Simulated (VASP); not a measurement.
An input for Quantum ESPRESSO's pw.x (written as the equivalent of a VASP run, and not itself run):

```
&CONTROL
  calculation = 'scf'
  pseudo_dir = './pseudo'
  outdir = './out'
  tprnfor = .true.
  tstress = .true.
/
&SYSTEM
  ibrav = 0
  nat = 10
  ntyp = 3
  ecutwfc = 84
  occupations = 'smearing'
  smearing = 'gaussian'
  degauss = 0.003675
  input_dft = 'pz'
/
&ELECTRONS
  conv_thr = 7.3e-08
  electron_maxstep = 100
/
ATOMIC_SPECIES
  Ti 47.867 Ti.upf
  Pb 207.200 Pb.upf
  O 15.999 O.upf
CELL_PARAMETERS angstrom
     3.9588900    0.0000000    0.0000000
     0.0000000    3.9588900    0.0000000
     0.0000000    0.0000000   20.6898000
ATOMIC_POSITIONS crystal
  Ti   0.5000000  0.5000000  0.4462440
  Ti   0.5000000  0.5000000  0.6468260
  Pb   0.0000000  0.0000000  0.3383310
  Pb   0.0000000  0.0000000  0.5389130
  O    0.5000000  0.5000000  0.3607960
  O    0.0000000  0.5000000  0.4610870
  O    0.5000000  0.0000000  0.4610870
  O    0.5000000  0.5000000  0.5613780
  O    0.0000000  0.5000000  0.6616690
  O    0.5000000  0.0000000  0.6616690
K_POINTS automatic
  5 5 1 0 0 0
```

Translate this input to VASP (INCAR, KPOINTS, POSCAR, choice of POTCAR).

This is not unique; one that fits is 
INCAR:
```
SYSTEM  =  PbTiO3
PREC  =  Accurate; ENCUT  =  400; LREAL  =  .FALSE.
LASPH  =  .TRUE.
EDIFF  =  1E-6; NELM  =  100; ALGO  =  Normal
LMAXMIX  =  4
ISMEAR  =  0; SIGMA  =  0.05
ISIF  =  2
LWAVE  =  .FALSE.; LCHARG  =  .FALSE.
```

### POSCAR
```
PbTiO3
1
    3.9588900000     0.0000000000     0.0000000000
    0.0000000000     3.9588900000     0.0000000000
    0.0000000000     0.0000000000    20.6898000000
Ti Pb O
2 2 6
Direct
  0.5000000000   0.5000000000   0.4462440000
  0.5000000000   0.5000000000   0.6468260000
  0.0000000000   0.0000000000   0.3383310000
  0.0000000000   0.0000000000   0.5389130000
  0.5000000000   0.5000000000   0.3607960000
  0.0000000000   0.5000000000   0.4610870000
  0.5000000000   0.0000000000   0.4610870000
  0.5000000000   0.5000000000   0.5613780000
  0.0000000000   0.5000000000   0.6616690000
  0.5000000000   0.0000000000   0.6616690000
```

**KPOINTS**
```
Automatic mesh
0
Gamma
5 5 1
0 0 0
```

POTCAR, in this order: Ti_sv Pb_d O (LDA.64 set). Program: vasp_std.

Limits of the translation: the potentials are each code's own (VASP's PAW set, PseudoDojo norm-conserving files in pw.x), so ENCUT and ecutwfc are chosen apart and not converted; conv_thr bounds pw.x's estimated SCF error, while EDIFF bounds the energy change between steps.

The cell is a sheet with vacuum, built from a generated structure.
